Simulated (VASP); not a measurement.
Calculation: PBE GGA, VASP's PBE PAW potentials (set 64) (plane waves; VASP).

The input files of a VASP run:

File KPOINTS:
```
Automatic mesh
0
Gamma
6 6 1
```

### INCAR
```
# general
SYSTEM =Ba(100) slab
PREC   =Normal
ENCUT  =400
LREAL  =.False.   # projection in real space or not
LASPH  =.True.   # aspherical one-centre terms

# electronic loop
EDIFF  =1E-5   # SCF stop (eV)
NELM   =100   # most electronic steps
NELMIN =4
ALGO   =Normal
LMAXMIX=4

# smearing
ISMEAR =1
SIGMA  =0.1

# functional
GGA    =PE

# ions
IBRION =2   # conjugate gradients
NSW    =50   # most ionic steps
ISIF   =2
EDIFFG =-0.03   # ionic stop

# output
LWAVE  =.True.
LCHARG =.False.

# other
LDIPOL =.True.
IDIPOL =3
DIPOL  =0.5 0.5 0.5
```

**POSCAR**
```
Ba(100) slab
1.0
  5.0271715020   0.0000000000   0.0000000000
  0.0000000000   5.0271715020   0.0000000000
  0.0000000000   0.0000000000  30.1029432970
Ba
6
Cartesian
  2.5135857510   0.0000000000   8.7675123382
  0.0000000000   2.5135857510  11.2810780006
  2.5135857510   0.0000000000  13.7946737659
  0.0000000000   2.5135857510  16.3082695311
  2.5135857510   0.0000000000  18.8218652964
  0.0000000000   2.5135857510  21.3354309588
```

POTCAR, in this order: Ba_sv (PBE.64 set). Program: vasp_std.

Unless said otherwise, spin-orbit coupling is left out, though it shifts the bands of the heavy elements here.

**Question.** What does the run give for the energy per atom (σ→0), band gap (on the k-mesh)?

**Answer.** 
| Property | Result |
|---|---|
| energy per atom (σ→0) | -1.740 eV/atom |
| band gap (on the k-mesh) | none (metal, semimetal or under 0.01 eV) |

File OSZICAR:
```
...
   4 F= -.10438820E+02 E0= -.10438979E+02  d E =-.989144E-02
       N       E                     dE             d eps       ncg     rms          rms(c)
DAV:   1    -0.104380543256E+02    0.76862E-03   -0.63798E-01   720   0.296E+00    0.124E-01
DAV:   2    -0.104391941877E+02   -0.11399E-02   -0.14527E-02   816   0.499E-01    0.451E-02
DAV:   3    -0.104392757167E+02   -0.81529E-04   -0.16311E-03  1156   0.115E-01    0.237E-02
DAV:   4    -0.104392596227E+02    0.16094E-04   -0.37737E-04   792   0.393E-02    0.133E-02
DAV:   5    -0.104392537069E+02    0.59158E-05   -0.56804E-05   636   0.194E-02
   5 F= -.10439254E+02 E0= -.10439393E+02  d E =-.103248E-01
```

The cell is a thin slab with vacuum, built from Ba (bcc): (100) face.
